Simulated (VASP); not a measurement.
Computed with HSE06 screened hybrid (exact exchange on a k-mesh reduced by 3x3x1) with D3 dispersion (Becke-Johnson damping), VASP's PBE PAW potentials (set 64) (plane waves; VASP).

Input for VASP

**INCAR**
```
# general
SYSTEM   = MoSe2, 2 layers
PREC     = Normal
ENCUT    = 400   # plane-wave cut-off (eV)
LREAL    = F   # projection in real space or not
LASPH    = T   # aspherical one-centre terms
ISYM     = 3
SYMPREC  = 1E-4

# electronic loop
EDIFF    = 1E-5
NELM     = 50
NELMIN   = 4
ALGO     = Normal   # blocked Davidson
LMAXMIX  = 4   # l cut-off of mixed one-centre charges

# smearing
ISMEAR   = 0
SIGMA    = 0.05

# functional
GGA      = PE   # PBE
IVDW     = 12   # D3, Becke-Johnson
LHFCALC  = T
AEXX     = 0.25
HFSCREEN = 0.2
PRECFOCK = Fast

# ions
ISIF     = 0

# output
LWAVE    = F
LCHARG   = F
LVHAR    = T

# other
NKREDX   = 3
NKREDY   = 3
```

KPOINTS:
```
K-points
0
gamma
 12 12 1
0 0 0
```

File POSCAR:
```
MoSe2, 2 layers
1
    3.2863009334    -0.0000000000     0.0000000000
   -1.6431504667     2.8460205113    -0.0000000000
    0.0000000000     0.0000000000    25.8590558872
Mo Se
2 4
Direct
  0.6666670000   0.3333330000   0.3747346578
  0.3333330000   0.6666670000   0.6252653422
  0.3333330000   0.6666670000   0.4394780946
  0.3333330000   0.6666670000   0.3100003307
  0.6666670000   0.3333330000   0.6899996693
  0.6666670000   0.3333330000   0.5605219054
```

POTCAR, in this order: Mo Se (PBE.64 set). Program: vasp_std. Read from the step before: WAVECAR.

The resulting files:

File stdout:
```
 POSCAR found type information on POSCAR MoSe
 POSCAR found :  2 types and       6 ions
 Reading from existing POTCAR
 Reading from existing POTCAR

 -----------------------------------------------------------------------------
|                                                                             |
|     EEEEEEE  RRRRRR   RRRRRR   OOOOOOO  RRRRRR      ###     ###     ###     |
|     E        R     R  R     R  O     O  R     R     ###     ###     ###     |
|     E        R     R  R     R  O     O  R     R     ###     ###     ###     |
|     EEEEE    RRRRRR   RRRRRR   O     O  RRRRRR       #       #       #      |
|     E        R   R    R   R    O     O  R   R                               |
|     E        R    R   R    R   O     O  R    R      ###     ###     ###     |
|     EEEEEEE  R     R  R     R  OOOOOOO  R     R     ###     ###     ###     |
|                                                                             |
|     Unsupported xc functional, please specify VDW_S6, VDW_S8, VDW_A1        |
|     and VDW_A2 in the INCAR file.                                           |
|                                                                             |
|       ---->  I REFUSE TO CONTINUE WITH THIS SICK JOB ... BYE!!! <----       |
|                                                                             |
 -----------------------------------------------------------------------------
```

VASP stops with an error: Unsupported xc functional, please specify VDW_S6, VDW_S8, VDW_A1 and VDW_A2 in the INCAR file. ----> I REFUSE TO CONTINUE WITH THIS SICK JOB ... BYE!!! <----

Exact exchange is summed on a reduced mesh (NKRED).

The cell is a sheet with vacuum, built from MoSe2 (2H layered).
